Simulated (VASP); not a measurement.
Data:

```yaml
crystal:
  lattice:
    - [-2.78672, 2.78672, 5.52179]
    - [2.78672, -2.78672, 5.52179]
    - [2.78672, 2.78672, -5.52179]
  atoms:
    - { symbol: Ga, position: [0.50000, 0.50000, 0.00000] }
    - { symbol: Ga, position: [0.25000, 0.75000, 0.50000] }
    - { symbol: Cu, position: [0.00000, 0.00000, 0.00000] }
    - { symbol: Cu, position: [0.75000, 0.25000, 0.50000] }
    - { symbol: Se, position: [0.87500, 0.88273, 0.50773] }
    - { symbol: Se, position: [0.11727, 0.62500, 0.99227] }
    - { symbol: Se, position: [0.37500, 0.36727, 0.49227] }
    - { symbol: Se, position: [0.63273, 0.12500, 0.00773] }
```

The numbers are results of PBEsol GGA, VASP's PBE PAW potentials (set 64) (plane waves; VASP), not measurements. Numerical set-up: 400 eV cut-off, 6×6×6 Γ-centred mesh, tetrahedra with Blöchl corrections, potentials Ga_d Cu Se.

The cores are frozen, which limits the accuracy of field gradients. The components are ordered as |Vzz| ≥ |Vxx| ≥ |Vyy|, with η = (Vyy − Vxx)/Vzz.

Q: Give the principal components of the electric field gradient (V/Å²) and the asymmetry η at each nucleus.

A: 
| atom | Vxx | Vyy | Vzz | η |
|---|---|---|---|---|
| Ga1 | 0.4 | 0.4 | -0.7 | 0.01 |
| Ga2 | 0.4 | 0.4 | -0.7 | 0.01 |
| Cu3 | -2.8 | -2.8 | 5.6 | 0.00 |
| Cu4 | -2.8 | -2.8 | 5.6 | 0.00 |
| Se5 | 136.0 | 20.6 | -156.6 | 0.74 |
| Se6 | 136.0 | 20.6 | -156.6 | 0.74 |
| Se7 | 136.0 | 20.6 | -156.6 | 0.74 |
| Se8 | 136.0 | 20.6 | -156.6 | 0.74 |

The compound is CuGaSe2 in the chalcopyrite structure. It was relaxed first. The Ga and Cu sites have a fourfold rotoinversion axis, so their η is zero by symmetry; the 0.01 at Ga is numerical noise.
